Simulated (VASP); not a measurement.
Method: PBE GGA, VASP's PBE PAW potentials (set 64) (plane waves; VASP 6.6.1).

Input for VASP

POSCAR:
```
InSe
1
    4.2175300000     0.0000000000     0.0000000000
   -2.1087650000     3.6524880000     0.0000000000
    0.0000000000     0.0000000000    19.4062830000
In Se
2 2
Direct
  0.6606410000   0.3273850000   0.4257010000
  0.6615250000   0.3370510000   0.5733190000
  0.3391940000   0.6601910000   0.3603980000
  0.3386400000   0.6753740000   0.6405820000
```

**INCAR**
```
SIGMA = 0.136   ! width (eV)
SYSTEM = InSe
ISMEAR = -1   ! Fermi-Dirac
EDIFF = 1E-6   ! SCF stop (eV)
NELM = 100   ! most electronic steps
LMAXMIX = 4   ! l cut-off of mixed one-centre charges
ISIF = 2
LREAL = .FALSE.
LWAVE = .FALSE.
PREC = Accurate
ENCUT = 300
ALGO = Normal   ! blocked Davidson
LCHARG = .FALSE.
LASPH = .TRUE.
GGA = PE   ! PBE
```

KPOINTS:
```
Automatic mesh
0
Gamma
5 5 1
0 0 0
```

POTCAR, in this order: In_d Se (PBE.64 set). Program: vasp_std.

The cell holds a wide vacuum, so values per volume refer to the whole cell.

### Question
Predict the energy per atom (σ→0), largest force.

### Answer

```json
{
 "energy per atom (σ→0)": "-3.524 eV/atom",
 "largest_force": "0.545 eV/Å"
}
```

OSZICAR:
```
...
DAV:  16    -0.140970630413E+02   -0.31452E-04   -0.21167E-06   573   0.119E-02    0.197E-03
DAV:  17    -0.140970872193E+02   -0.24178E-04   -0.13505E-06   554   0.687E-03    0.117E-03
DAV:  18    -0.140970953387E+02   -0.81194E-05   -0.20881E-07   537   0.553E-03    0.101E-03
DAV:  19    -0.140971023650E+02   -0.70263E-05   -0.15920E-07   509   0.302E-03    0.321E-04
DAV:  20    -0.140971041614E+02   -0.17964E-05   -0.36393E-08   446   0.166E-03    0.236E-04
DAV:  21    -0.140971060610E+02   -0.18996E-05   -0.66682E-08   481   0.275E-03    0.139E-04
DAV:  22    -0.140971062174E+02   -0.15640E-06   -0.73360E-09   397   0.115E-03
   1 F= -.14097106E+02 E0= -.14094404E+02  d E =-.540497E-02
```

The cell is a sheet with vacuum, built from a generated structure.
